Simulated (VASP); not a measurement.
Level of theory: PBE GGA, VASP's PBE PAW potentials (set 64) (plane waves; VASP).

A VASP calculation is set up with these files.

File KPOINTS:
```
Automatic mesh
0
gamma
 4 4 4
```

POSCAR:
```
SrS
1.0
  0.0000000000   3.0100000000   3.0100000000
  3.0100000000   0.0000000000   3.0100000000
  3.0100000000   3.0100000000   0.0000000000
Sr S
1 1
Cartesian
  0.0000000000   0.0000000000   0.0000000000
  3.0100000000   3.0100000000   3.0100000000
```

**INCAR**
```
SYSTEM = SrS
PREC = Normal
ENCUT = 500
EDIFF = 1E-8
NELM = 1
ALGO = Exact
LREAL = .FALSE.
LASPH = .TRUE.
ISMEAR = 0
SIGMA = 0.01
GGA = PE
LWAVE = .TRUE.
LCHARG = .FALSE.
NBANDS = 64
LOPTICS = .TRUE.
```

POTCAR, in this order: Sr_sv_GW S_GW (PBE.64 set). Program: vasp_std. Read from the step before: WAVECAR.

Output of the run:

OUTCAR:
```
 ion  position               nearest neighbor table
   1  0.000  0.000  0.000-
   2  0.500  0.500  0.500-
  LATTYP: Found a face centered cubic cell.
 ALAT       =     6.0200000000
 Subroutine PRICEL returns:
 Original cell was already a primitive cell.
 Subroutine GETGRP returns: Found 48 space group operations
The static configuration has the point symmetry O_h .
The dynamic configuration has the point symmetry O_h .
 Subroutine INISYM returns: Found 48 space group operations
 Subroutine IBZKPT returns following result:
 Found      8 irreducible k-points:

 Following reciprocal coordinates:
            Coordinates               Weight
  0.000000  0.000000  0.000000      1.000000
  0.250000  0.000000  0.000000      8.000000
  0.500000  0.000000  0.000000      4.000000
  0.250000  0.250000  0.000000      6.000000
  0.500000  0.250000  0.000000     24.000000
 -0.250000  0.250000  0.000000     12.000000
  0.500000  0.500000  0.000000      3.000000
 -0.250000  0.500000  0.250000      6.000000
   k-points           NKPTS =      8   k-points in BZ     NKDIM =      8   number of bands    NBANDS=     64
   number of dos      NEDOS =    301   number of ions     NIONS =      2
   total plane-waves  NPLWV =  13824
   dimension x,y,z NGX =    24 NGY =   24 NGZ =   24
   dimension x,y,z NGXF=    48 NGYF=   48 NGZF=   48
   ions per type =               1   1
   PREC   = normal    normal or accurate (medium, high low for compatibility)
   ISTART =      1    job   : 0-new  1-cont  2-samecut
   ICHARG =      0    charge: 1-file 2-atom 10-const
   ISPIN  =      1    spin polarized calculation?
   LNONCOLLINEAR =      F non collinear calculations
   LSORBIT =      F    spin-orbit coupling
   INIWAV =      1    electr: 0-lowe 1-rand  2-diag
   ENCUT  =  500.0 eV  36.75 Ry    6.06 a.u.   7.76  7.76  7.76*2*pi/ulx,y,z
   NELM   =      1;   NELMIN=  2; NELMDL=  0     # of ELM steps
   EDIFF  = 0.1E-07   stopping-criterion for ELM
...
```

File OSZICAR:
```
       N       E                     dE             d eps       ncg     rms          rms(c)
DIA:   1    -0.147880357723E+02   -0.14788E+02    0.00000E+00     0   0.000E+00
   1 F= -.14788036E+02 E0= -.14788036E+02  d E =0.000000E+00
 imaginary and real dielectric function
```

OUTCAR:
```


 plasma frequency squared (from intraband transitions) (eV^2)
  --------------------------------------------------------------------------------------
       0.000       0.000       0.000
       0.000       0.000       0.000
       0.000       0.000       0.000

 plasma frequency squared (from interband transitions, int dw w eps(2)(w)) (eV^2)
  --------------------------------------------------------------------------------------
     368.694       0.000       0.000      -0.000       0.000      -0.000
       0.000       0.000     368.694       0.000      -0.000       0.000
       0.000       0.000      -0.000      -0.000     368.694       0.000
```
(Selected blocks of OUTCAR.)

### OUTCAR
```
 val. band max:        2.8440026238   @ k =   0.0000   0.0000   0.0000

 cond. band min:       5.3209237128   @ k =   0.5000   0.5000   0.0000



 k-point     1 :       0.0000    0.0000    0.0000
  band No.  band energies     occupation
      1     -30.5770      2.00000
      2     -12.5271      2.00000
      3     -12.5271      2.00000
      4     -12.5271      2.00000
      5      -7.9550      2.00000
      6       2.8440      2.00000
      7       2.8440      2.00000
      8       2.8440      2.00000
      9       6.5165      0.00000
     10       7.2733      0.00000
     11       7.2733      0.00000
     12       7.2733      0.00000
     13       8.1540      0.00000
     14       8.1540      0.00000
     15      12.6020      0.00000
     16      17.7769      0.00000
     17      17.7769      0.00000
     18      17.7769      0.00000
     19      19.9910      0.00000
     20      19.9910      0.00000
     21      19.9910      0.00000
     22      21.2279      0.00000
     23      21.2279      0.00000
     24      25.0855      0.00000
     25      25.0855      0.00000
     26      25.0855      0.00000
     27      25.7420      0.00000
     28      27.5186      0.00000
     29      27.5186      0.00000
     30      27.5889      0.00000
     31      27.5889      0.00000
     32      27.5889      0.00000
     33      29.1260      0.00000
     34      29.1260      0.00000
     35      29.1260      0.00000
     36      36.6184      0.00000
     37      37.3118      0.00000
     38      37.3118      0.00000
     39      37.3118      0.00000
     40      38.1890      0.00000
     41      39.0230      0.00000
     42      39.0230      0.00000
     43      39.0230      0.00000
     44      40.8563      0.00000
     45      40.8563      0.00000
     46      40.8563      0.00000
     47      41.7374      0.00000
     48      41.7374      0.00000
     49      41.7374      0.00000
     50      43.2590      0.00000
     51      43.4777      0.00000
     52      43.4777      0.00000
...
```

The density is held fixed in this step, so its total energy and stress have no physical meaning.

The compound is SrS in the rock salt structure. The cell was not relaxed at this level. The k-mesh is coarse (spacing up to 0.45 per Å, 2π included), so the numbers may not be converged in it.
